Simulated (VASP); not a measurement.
Level of theory: PBE GGA with D3 dispersion (zero damping), VASP's PBE PAW potentials (set 64) (plane waves; VASP 6.6.1).

VASP input:

### INCAR
```
! general
SYSTEM  =  Mg2Si
PREC    =  Accurate
ENCUT   =  520   ! plane-wave cut-off (eV)
LREAL   =  .False.   ! projection in real space or not
LASPH   =  .True.   ! aspherical one-centre terms

! electronic loop
EDIFF   =  1E-7   ! SCF stop (eV)
NELM    =  100   ! most electronic steps
ALGO    =  Normal   ! blocked Davidson

! smearing
ISMEAR  =  0
SIGMA   =  0.05   ! width (eV)

! functional
GGA     =  PE
IVDW    =  11

! ions
ISIF    =  2   ! forces and stress, cell fixed

! output
LWAVE   =  .False.
LCHARG  =  .False.
```

**POSCAR**
```
Mg2Si
1
    0.0000000000     3.0768235721     3.0768235721
    3.0768235721     0.0000000000     3.0768235721
    3.0768235721     3.0768235721     0.0000000000
Mg Si
2 1
Direct
  0.2500000000   0.2500000000   0.2500000000
  0.7500000000   0.7500000000   0.7500000000
  0.0000000000   0.0000000000   0.0000000000
```

File KPOINTS:
```
Automatic mesh
0
Gamma
6 6 6
0 0 0
```

POTCAR, in this order: Mg Si (PBE.64 set). Program: vasp_std.

Output of the run:

**OSZICAR**
```
       N       E                     dE             d eps       ncg     rms          rms(c)
DAV:   1     0.665778196077E+01    0.66578E+01   -0.29400E+03   256   0.739E+02
DAV:   2    -0.897815763739E+01   -0.15636E+02   -0.15022E+02   384   0.683E+01
DAV:   3    -0.935094303814E+01   -0.37279E+00   -0.37279E+00   344   0.112E+01
DAV:   4    -0.935546010856E+01   -0.45171E-02   -0.45171E-02   408   0.107E+00
DAV:   5    -0.935546179234E+01   -0.16838E-05   -0.16837E-05   336   0.239E-02    0.372E+00
DAV:   6    -0.885851288415E+01    0.49695E+00   -0.11549E+00   280   0.464E+00    0.218E+00
DAV:   7    -0.878161779704E+01    0.76895E-01   -0.42582E-01   312   0.299E+00    0.988E-01
DAV:   8    -0.878149759221E+01    0.12020E-03   -0.11568E-02   272   0.765E-01    0.221E-01
DAV:   9    -0.878142010673E+01    0.77485E-04   -0.31251E-04   352   0.113E-01    0.165E-01
DAV:  10    -0.878148098657E+01   -0.60880E-04   -0.30038E-04   280   0.947E-02    0.930E-02
DAV:  11    -0.878147411633E+01    0.68702E-05   -0.12664E-05   344   0.205E-02    0.419E-02
DAV:  12    -0.878147295033E+01    0.11660E-05   -0.57659E-06   280   0.127E-02    0.424E-03
DAV:  13    -0.878147283631E+01    0.11403E-06   -0.21692E-07   336   0.306E-03    0.365E-03
DAV:  14    -0.878147285937E+01   -0.23059E-07   -0.38632E-08   200   0.103E-03
   1 F= -.94967653E+01 E0= -.94965536E+01  d E =-.423361E-03
```

**OUTCAR**
```
------------------------ aborting loop because EDIFF is reached ----------------------------------------
 Edisp (eV)   -0.71529
  FORCE on cell =-STRESS in cart. coord.  units (eV):
  Direction    XX          YY          ZZ          XY          YZ          ZX
  --------------------------------------------------------------------------------------
  Total       1.48756     1.48756     1.48756    -0.00000     0.00000    -0.00000
  in kB      40.91176    40.91176    40.91176    -0.00000     0.00000    -0.00000
  external pressure =       40.91 kB  Pullay stress =        0.00 kB
  volume of cell :       58.26
      direct lattice vectors                 reciprocal lattice vectors
     0.000000000  3.076823572  3.076823572    -0.162505255  0.162505255  0.162505255
     3.076823572  0.000000000  3.076823572     0.162505255 -0.162505255  0.162505255
     3.076823572  3.076823572  0.000000000     0.162505255  0.162505255 -0.162505255
  FREE ENERGIE OF THE ION-ELECTRON SYSTEM (eV)
  ---------------------------------------------------
  free  energy   TOTEN  =        -9.4967653249 eV

  energy  without entropy=       -9.4963419636  energy(sigma->0) =       -9.49655364
```
(Selected blocks of OUTCAR.)

OUTCAR:
```
 val. band max:        4.2139530167   @ k =   0.0000   0.0000   0.0000

 cond. band min:       4.2924175144   @ k =   0.5000   0.5000   0.0000


 Fermi energy:         4.2531852441

 k-point     1 :       0.0000    0.0000    0.0000
  band No.  band energies     occupation
      1      -5.3241      2.00000
      2       4.2140      1.73285
      3       4.2140      1.73285
      4       4.2140      1.73285
      5       6.6654      0.00000
      6       6.9128      0.00000
      7       6.9128      0.00000
      8       6.9128      0.00000

 k-point     2 :       0.1667    0.0000    0.0000
  band No.  band energies     occupation
      1      -5.0531      2.00000
      2       2.4601      2.00000
      3       3.9546      2.00000
      4       3.9546      2.00000
      5       6.4841      0.00000
      6       7.3364      0.00000
      7       7.3364      0.00000
      8       8.4908      0.00000

 k-point     3 :       0.3333    0.0000    0.0000
  band No.  band energies     occupation
      1      -4.3215      2.00000
      2       0.2634      2.00000
      3       3.6091      2.00000
      4       3.6091      2.00000
      5       6.0217      0.00000
      6       7.1054      0.00000
      7       7.1054      0.00000
      8       9.6894      0.00000

 k-point     4 :       0.5000    0.0000    0.0000
  band No.  band energies     occupation
      1      -3.7222      2.00000
      2      -0.8540      2.00000
      3       3.4821      2.00000
      4       3.4821      2.00000
      5       5.8499      0.00000
      6       6.8102      0.00000
      7       6.8102      0.00000
      8       9.4510      0.00000

 k-point     5 :       0.1667    0.1667    0.0000
  band No.  band energies     occupation
      1      -4.9621      2.00000
      2       2.7696      2.00000
      3       3.3949      2.00000
      4       3.3949      2.00000
      5       6.1503      0.00000
      6       7.1372      0.00000
      7       8.2242      0.00000
...
```

The compound is Mg2Si in the antifluorite structure. This cell is one point of a volume scan, at 0.94 of the reference volume.
